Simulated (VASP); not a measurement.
Method: HSE06 screened hybrid, VASP's PBE PAW potentials (set 64) (plane waves; VASP 6.6.1).

VASP input:

### KPOINTS
```
Automatic mesh
0
Gamma
1 1 1
0 0 0
```

**POSCAR**
```
NSi62
10.9370750
  0.9999999726   0.0000000000   0.0000000000
  0.0000000000   0.9999999726   0.0000000000
  0.0000000000   0.0000000000   0.9999999726
Si N
62 1
Cart
  0.4988396370   0.9999103574   0.9998100501
  0.6304610869   0.1232144101   0.1228687111
  0.7524626534   0.2483347776   0.9959192536
  0.8771552606   0.3714098737   0.1222494875
  0.7523232872   0.9966682721   0.2486272390
  0.8775177127   0.1224085029   0.3719089643
  0.0005788332   0.9997256711   0.9997601675
  0.1290269848   0.1240174761   0.1238888982
  0.2531876645   0.2514064602   0.0004690007
  0.3814378675   0.3762370959   0.1298860341
  0.4997767065   0.5010818636   0.9997262640
  0.6254765960   0.6213758473   0.1281425007
  0.7484172671   0.7477410215   0.9995251907
  0.8767855549   0.8709273832   0.1232662046
  0.2536925165   0.0011771767   0.2512372054
  0.3827664616   0.1314342344   0.3756813023
  0.5118928435   0.2513161792   0.2488064455
  0.7462706781   0.4884834899   0.2468158428
  0.8679364954   0.6172886853   0.3740211109
  0.5003543648   0.0007920210   0.5004314094
  0.6261617683   0.1284821969   0.6215342136
  0.7481019001   0.2475590984   0.4898807330
  0.8691683848   0.3737930664   0.6188445630
  0.7484488803   0.9995372018   0.7474207452
  0.8771907431   0.1229106721   0.8706555474
  0.0008321979   0.5008165390   0.9992447377
  0.1297735533   0.6218406783   0.1310723632
  0.2485564581   0.7509565361   0.0042345023
  0.3782509639   0.8703023278   0.1308457227
  0.0023594099   0.2486555948   0.2486529129
  0.1264797167   0.3744276796   0.3742616420
  0.2601287356   0.5009829575   0.2620945070
  0.3895071247   0.6111794513   0.4046542772
  0.4993387502   0.7400181613   0.2614897002
  0.6254756228   0.8737275937   0.3741779415
  0.0009838372   0.9991496187   0.5004491029
  0.1299353660   0.1310485484   0.6214956341
  0.2602985971   0.2624135572   0.5007434366
  0.3893864827   0.4046920375   0.6114468417
  0.5958411848   0.6118678335   0.6119560455
  0.7378864133   0.7398468704   0.4999744532
  0.8692888352   0.8700320227   0.6212400420
  0.2486138164   0.0045172739   0.7506110372
  0.3783001246   0.1308507425   0.8701356548
  0.4995245735   0.2615293357   0.7400057536
  0.6255080477   0.3742925371   0.8736264443
  0.7381388196   0.5000552041   0.7399700007
  0.8692627229   0.6215206489   0.8700764791
  0.9984280157   0.7460341872   0.2515631930
  0.1273219003   0.8730253203   0.3750974010
  0.9981082127   0.4992150832   0.4992545373
  0.1221664657   0.6265482500   0.6259497188
  0.2502972414   0.7489527987   0.5018461264
  0.3727455535   0.8772374449   0.6260840666
  0.9992292843   0.2516318636   0.7464473287
  0.1273089372   0.3753763557   0.8730897823
  0.2499517305   0.5024902363   0.7485536373
  0.3725744154   0.6268052686   0.8764470844
  0.4963854862   0.7502001168   0.7495309332
  0.6246708364   0.8735046972   0.8734496737
  0.9950536695   0.7508014419   0.7505253919
  0.1249294214   0.8748593766   0.8746771989
  0.4688634667   0.5321338793   0.5323196875
```

INCAR:
```
# general
SYSTEM  =NSi62
PREC    =Normal
ENCUT   =400
LREAL   =Auto
LASPH   =T
ISYM    =0

# electronic loop
EDIFF   =1E-5
NELM    =50
NELMIN  =4
ALGO    =Normal

# smearing
ISMEAR  =0
SIGMA   =0.05

# functional
GGA     =PE
LHFCALC =T
AEXX    =0.25
HFSCREEN=0.2
PRECFOCK=Fast

# spin
ISPIN   =2
MAGMOM  =63*0.0476
NUPDOWN =3

# ions
ISIF    =0

# output
LWAVE   =F
LCHARG  =F
LORBIT  =10
```

POTCAR, in this order: Si N (PBE.64 set). Program: vasp_gam. Read from the step before: WAVECAR.

The resulting files:

**OUTCAR**
```
 ion  position               nearest neighbor table
   1  0.499  1.000  1.000-   2 2.39  60 2.39  44 2.41  29 2.41
   2  0.630  0.123  0.123-  17 2.35   3 2.36   5 2.36   1 2.39
   3  0.752  0.248  0.996-   4 2.36   2 2.36  46 2.37  25 2.37
   4  0.877  0.371  0.122-  18 2.35   3 2.36  30 2.36  26 2.38
   5  0.752  0.997  0.249-   2 2.36   6 2.36  35 2.37  14 2.37
   6  0.878  0.122  0.372-  22 2.35   5 2.36  30 2.36  36 2.37
   7  0.001  1.000  1.000-  62 2.36  25 2.37  14 2.38   8 2.38
   8  0.129  0.124  0.124-  15 2.37   9 2.37  30 2.37   7 2.38
   9  0.253  0.251  0.000-   8 2.37  44 2.38  56 2.38  10 2.42
  10  0.381  0.376  0.130-  11 2.36  17 2.37  32 2.39   9 2.42
  11  0.500  0.501  1.000-  10 2.36  12 2.37  58 2.38  46 2.39
  12  0.625  0.621  0.128-  18 2.35  11 2.37  13 2.39  34 2.39
  13  0.748  0.748  1.000-  14 2.37  60 2.37  48 2.38  12 2.39
  14  0.877  0.871  0.123-  49 2.37  13 2.37   5 2.37   7 2.38
  15  0.254  0.001  0.251-   8 2.37  29 2.37  50 2.39  16 2.42
  16  0.383  0.131  0.376-  20 2.36  17 2.37  38 2.39  15 2.42
  17  0.512  0.251  0.249-   2 2.35  10 2.37  16 2.37
  18  0.746  0.488  0.247-  12 2.35   4 2.35  19 2.39
  19  0.868  0.617  0.374-  51 2.36  18 2.39  41 2.39  49 2.41
  20  0.500  0.001  0.500-  16 2.36  21 2.37  54 2.38  35 2.39
  21  0.626  0.128  0.622-  22 2.36  20 2.37  24 2.38  45 2.39
  22  0.748  0.248  0.490-   6 2.35  21 2.36  23 2.38
  23  0.869  0.374  0.619-  51 2.36  22 2.38  47 2.39  55 2.40
  24  0.748  1.000  0.747-  25 2.37  60 2.37  42 2.38  21 2.38
  25  0.877  0.123  0.871-  55 2.37   3 2.37  24 2.37   7 2.37
  26  0.001  0.501  0.999-   4 2.38  56 2.39  48 2.41  27 2.41
  27  0.130  0.622  0.131-  28 2.37  49 2.38  26 2.41  32 2.42
  28  0.249  0.751  0.004-  27 2.37  29 2.37  58 2.37  62 2.38
  29  0.378  0.870  0.131-  28 2.37  15 2.37   1 2.41  34 2.41
  30  0.002  0.249  0.249-   6 2.36   4 2.36  31 2.37   8 2.37
  31  0.126  0.374  0.374-  38 2.36  32 2.36  30 2.37  51 2.39
  32  0.260  0.501  0.262-  31 2.36  10 2.39  27 2.42  33 2.43
  33  0.390  0.611  0.405-  63 1.86  53 2.39  34 2.42  32 2.43
  34  0.499  0.740  0.261-  35 2.36  12 2.39  29 2.41  33 2.42
  35  0.625  0.874  0.374-  41 2.36  34 2.36   5 2.37  20 2.39
  36  0.001  0.999  0.500-   6 2.37  50 2.39  42 2.41  37 2.41
  37  0.130  0.131  0.621-  43 2.37  55 2.38  36 2.41  38 2.42
  38  0.260  0.262  0.501-  31 2.36  16 2.39  37 2.42  39 2.43
  39  0.389  0.405  0.611-  63 1.86  57 2.39  45 2.42  38 2.43
  40  0.596  0.612  0.612-  63 1.86  59 2.40  41 2.42  47 2.42
  41  0.738  0.740  0.500-  35 2.36  19 2.39  42 2.42  40 2.42
  42  0.869  0.870  0.621-  61 2.36  24 2.38  36 2.41  41 2.42
  43  0.249  0.005  0.751-  37 2.37  44 2.37  54 2.37  62 2.38
  44  0.378  0.131  0.870-  43 2.37   9 2.38   1 2.41  45 2.41
  45  0.500  0.262  0.740-  46 2.36  21 2.39  44 2.41  39 2.42
  46  0.626  0.374  0.874-  47 2.36  45 2.36   3 2.37  11 2.39
  47  0.738  0.500  0.740-  46 2.36  23 2.39  48 2.42  40 2.42
  48  0.869  0.622  0.870-  61 2.37  13 2.38  26 2.41  47 2.42
  49  0.998  0.746  0.252-  14 2.37  27 2.38  50 2.40  19 2.41
  50  0.127  0.873  0.375-  53 2.36  36 2.39  15 2.39  49 2.40
  51  0.998  0.499  0.499-  19 2.36  23 2.36  52 2.39  31 2.39
  52  0.122  0.627  0.626-  57 2.36  53 2.37  61 2.37  51 2.39
  53  0.250  0.749  0.502-  50 2.36  52 2.37  54 2.37  33 2.39
  54  0.373  0.877  0.626-  59 2.36  53 2.37  43 2.37  20 2.38
  55  0.999  0.252  0.746-  25 2.37  37 2.38  56 2.39  23 2.40
  56  0.127  0.375  0.873-  57 2.36   9 2.38  26 2.39  55 2.39
  57  0.250  0.502  0.749-  56 2.36  52 2.36  58 2.37  39 2.39
  58  0.373  0.627  0.876-  59 2.36  57 2.37  28 2.37  11 2.38
  59  0.496  0.750  0.750-  58 2.36  54 2.36  60 2.37  40 2.40
  60  0.625  0.874  0.873-  59 2.37  13 2.37  24 2.37   1 2.39
  61  0.995  0.751  0.751-  42 2.36  48 2.37  52 2.37  62 2.39
  62  0.125  0.875  0.875-   7 2.36  28 2.38  43 2.38  61 2.39
  63  0.469  0.532  0.532-  39 1.86  40 1.86  33 1.86
 Subroutine IBZKPT returns following result:
 Found      1 irreducible k-points:

 Following reciprocal coordinates:
            Coordinates               Weight
  0.000000  0.000000  0.000000      1.000000
 Subroutine IBZKPT_HF returns following result:
   k-points           NKPTS =      1   k-points in BZ     NKDIM =      1   number of bands    NBANDS=    160
   number of dos      NEDOS =    301   number of ions     NIONS =     63
   total plane-waves  NPLWV = 157464
   dimension x,y,z NGX =    54 NGY =   54 NGZ =   54
...
```

OSZICAR:
```
       N       E                     dE             d eps       ncg     rms          rms(c)
DAV:   1    -0.390613396972E+03   -0.39061E+03   -0.12275E+01   640   0.799E+00    0.187E+01
DAV:   2    -0.390727962602E+03   -0.11457E+00   -0.42488E-01   696   0.136E+00    0.122E+01
DAV:   3    -0.390718327011E+03    0.96356E-02   -0.37667E-02   712   0.367E-01    0.733E+00
DAV:   4    -0.390717816756E+03    0.51025E-03   -0.23873E-02   688   0.244E-01    0.425E+00
DAV:   5    -0.390719862243E+03   -0.20455E-02   -0.51947E-03   704   0.145E-01    0.247E+00
DAV:   6    -0.390722721741E+03   -0.28595E-02   -0.69544E-03   680   0.181E-01    0.143E+00
DAV:   7    -0.390728039350E+03   -0.53176E-02   -0.11517E-02   712   0.210E-01    0.853E-01
DAV:   8    -0.390738238155E+03   -0.10199E-01   -0.17218E-02   696   0.243E-01    0.641E-01
DAV:   9    -0.390758578082E+03   -0.20340E-01   -0.40138E-02   728   0.359E-01    0.680E-01
DAV:  10    -0.390788153026E+03   -0.29575E-01   -0.84215E-02   688   0.510E-01    0.674E-01
DAV:  11    -0.390813487279E+03   -0.25334E-01   -0.94402E-02   704   0.543E-01    0.528E-01
DAV:  12    -0.390829435093E+03   -0.15948E-01   -0.55635E-02   712   0.405E-01    0.385E-01
DAV:  13    -0.390836481177E+03   -0.70461E-02   -0.18921E-02   704   0.223E-01    0.276E-01
DAV:  14    -0.390838669591E+03   -0.21884E-02   -0.57209E-03   696   0.125E-01    0.186E-01
DAV:  15    -0.390839312591E+03   -0.64300E-03   -0.20144E-03   720   0.777E-02    0.120E-01
DAV:  16    -0.390839522743E+03   -0.21015E-03   -0.69564E-04   728   0.476E-02    0.750E-02
DAV:  17    -0.390839599784E+03   -0.77041E-04   -0.22858E-04   736   0.275E-02    0.484E-02
DAV:  18    -0.390839627425E+03   -0.27641E-04   -0.58712E-05   664   0.140E-02    0.313E-02
DAV:  19    -0.390839638855E+03   -0.11430E-04   -0.22149E-05   504   0.927E-03    0.203E-02
DAV:  20    -0.390839644899E+03   -0.60445E-05   -0.10613E-05   424   0.666E-03
   1 F= -.39083964E+03 E0= -.39083964E+03  d E =-.749693E-10  mag=     3.0000
```

File OUTCAR:
```
------------------------ aborting loop because EDIFF is reached ----------------------------------------
  volume of cell :     1308.29
      direct lattice vectors                 reciprocal lattice vectors
    10.937074700  0.000000000  0.000000000     0.091432127  0.000000000  0.000000000
     0.000000000 10.937074700  0.000000000     0.000000000  0.091432127  0.000000000
     0.000000000  0.000000000 10.937074700     0.000000000  0.000000000  0.091432127
 POSITION                                       TOTAL-FORCE (eV/Angst)
 -----------------------------------------------------------------------------------
      5.45585     10.93609     10.93500         0.323089      0.008670      0.019639
      6.89540      1.34761      1.34382        -0.223478     -0.096496     -0.113319
      8.22974      2.71606     10.89244         0.016770     -0.033730      0.026662
      9.59351      4.06214      1.33705         0.028340      0.099201     -0.077106
      8.22822     10.90064      2.71925         0.016984      0.013058     -0.036334
      9.59748      1.33879      4.06760         0.006437     -0.051725      0.053820
      0.00633     10.93407     10.93445        -0.004492      0.047663      0.064076
      1.41118      1.35639      1.35498         0.002169     -0.069602     -0.073865
      2.76913      2.74965      0.00513        -0.011595      0.281246      0.111792
      4.17181      4.11493      1.42057        -0.056760     -0.321819     -0.152718
      5.46610      5.48037     10.93408         0.004616      0.036714      0.048084
      6.84088      6.79603      1.40150         0.087421     -0.110587     -0.096232
      8.18550      8.17810     10.93188        -0.088021      0.052542      0.090320
      9.58947      9.52540      1.34817         0.031723     -0.032023     -0.055535
      2.77465      0.01287      2.74780        -0.017903      0.102555      0.321893
      4.18635      1.43751      4.10885        -0.092086     -0.141320     -0.387714
      5.59861      2.74866      2.72121        -0.248168     -0.004126      0.105259
      8.16202      5.34258      2.69944         0.178467      0.281324      0.201450
      9.49269      6.75133      4.09070         0.073350      0.004626     -0.326484
      5.47241      0.00866      5.47326         0.001113      0.027159      0.067103
      6.84838      1.40522      6.79777         0.059339     -0.073487     -0.145793
      8.18205      2.70757      5.35786         0.131908      0.134440      0.270589
      9.50616      4.08820      6.76835         0.054120     -0.236627     -0.061228
      8.18584     10.93201      8.17460        -0.062222      0.066952      0.081379
      9.59390      1.34428      9.52243         0.023568     -0.038367     -0.040056
      0.00910      5.47747     10.92881         0.017529     -0.190668      0.024596
      1.41934      6.80112      1.43355        -0.076300      0.176284     -0.071252
      2.71848      8.21327      0.04631         0.051176      0.008678     -0.003307
      4.13696      9.51856      1.43107        -0.212346      0.055521     -0.089169
      0.02581      2.71956      2.71954         0.036387     -0.023941     -0.028831
      1.38332      4.09514      4.09333        -0.006914      0.055285      0.055773
      2.84505      5.47929      2.86655        -0.042632     -0.346137     -0.088594
      4.26007      6.68452      4.42573        -0.035401     -0.006209      0.369278
      5.46131      8.09363      2.85993         0.349420      0.089067     -0.071140
      6.84087      9.55602      4.09241        -0.059790      0.003563      0.054811
      0.01076     10.92777      5.47345         0.026197      0.012850     -0.139782
      1.42111      1.43329      6.79734        -0.074382     -0.048694      0.167323
      2.84691      2.87004      5.47667        -0.032858     -0.096034     -0.335902
      4.25875      4.42615      6.68744        -0.037177      0.368160     -0.016675
      6.51676      6.69204      6.69301        -0.386285      0.008389     -0.000763
      8.07032      8.09176      5.46826         0.105790      0.054573     -0.289862
      9.50748      9.51561      6.79455         0.015456      0.052123      0.164198
      2.71911      0.04941      8.20949         0.051360     -0.024456      0.019494
      4.13750      1.43112      9.51674        -0.215868     -0.073450      0.055596
      5.46334      2.86037      8.09350         0.337376     -0.069004      0.087850
      6.84123      4.09367      9.55492        -0.063008      0.060995      0.002647
      8.07308      5.46914      8.09311         0.094030     -0.283729      0.062226
      9.50719      6.79762      9.51609         0.024614      0.176024      0.049057
     10.91988      8.15943      2.75137        -0.029910      0.074657      0.249008
      1.39253      9.54834      4.10247        -0.059408     -0.022932     -0.287702
     10.91638      5.45995      5.46038        -0.008308      0.054624      0.074710
      1.33614      6.85261      6.84606        -0.038562     -0.095631     -0.093636
      2.73752      8.19135      5.48873         0.016536      0.031416      0.229966
      4.07675      9.59441      6.84753         0.051394      0.003445     -0.069364
     10.92865      2.75212      8.16395        -0.029642      0.179340      0.082610
      1.39239      4.10552      9.54905        -0.061039     -0.226936     -0.043208
      2.73374      5.49577      8.18699         0.019369      0.199660      0.045514
      4.07487      6.85542      9.58577         0.040523     -0.061441      0.001558
      5.42901      8.20499      8.19768        -0.097013      0.008165      0.016135
      6.83207      9.55359      9.55298         0.057619     -0.018414     -0.036582
     10.88298      8.21157      8.20855         0.078504     -0.009673      0.007863
      1.36636      9.56840      9.56641        -0.035277      0.010534      0.003246
      5.12799      5.81999      5.82202        -0.005852     -0.032243     -0.053370
 -----------------------------------------------------------------------------------
    total drift:                                0.007887     -0.008605     -0.017118
  FREE ENERGIE OF THE ION-ELECTRON SYSTEM (eV)
  ---------------------------------------------------
  free  energy   TOTEN  =      -390.8396448992 eV

  energy  without entropy=     -390.8396448991  energy(sigma->0) =     -390.83964490

  exchange ACFDT corr.  =         0.00000000  see jH, gK, PRB 81, 115126

 total charge

# of ion       s       p       d       tot
------------------------------------------
    1        0.751   0.930   0.000   1.680
    2        0.749   0.955   0.000   1.704
    3        0.750   0.963   0.000   1.713
    4        0.750   0.956   0.000   1.706
    5        0.749   0.962   0.000   1.712
    6        0.750   0.958   0.000   1.707
    7        0.750   0.957   0.000   1.707
    8        0.748   0.959   0.000   1.707
    9        0.753   0.942   0.000   1.695
   10        0.751   0.942   0.000   1.692
   11        0.749   0.960   0.000   1.710
   12        0.751   0.949   0.000   1.699
   13        0.753   0.948   0.000   1.701
   14        0.748   0.960   0.000   1.708
   15        0.753   0.939   0.000   1.692
   16        0.751   0.938   0.000   1.689
   17        0.792   0.878   0.000   1.670
   18        0.793   0.877   0.000   1.670
   19        0.751   0.939   0.000   1.689
   20        0.749   0.960   0.000   1.709
   21        0.751   0.949   0.000   1.700
   22        0.792   0.880   0.000   1.672
   23        0.750   0.942   0.000   1.693
   24        0.754   0.948   0.000   1.702
   25        0.748   0.961   0.000   1.709
...
```
(Selected blocks of OUTCAR.)

The supercell is sampled at Γ alone, which is coarse: total energies, pressure and levels can be off, energies of defects by several tenths of an eV.

The cell is a supercell with a defect, built from Si (diamond): N_Si-vac_Si. The cell's shape comes from a PBE relaxation. The defect is neutral, and NUPDOWN holds it in a high-spin state with three unpaired electrons. This isn't its ground state by any test here: the lowest empty spin-down level lies below the highest filled spin-up level, so a state with one unpaired electron is likely lower.
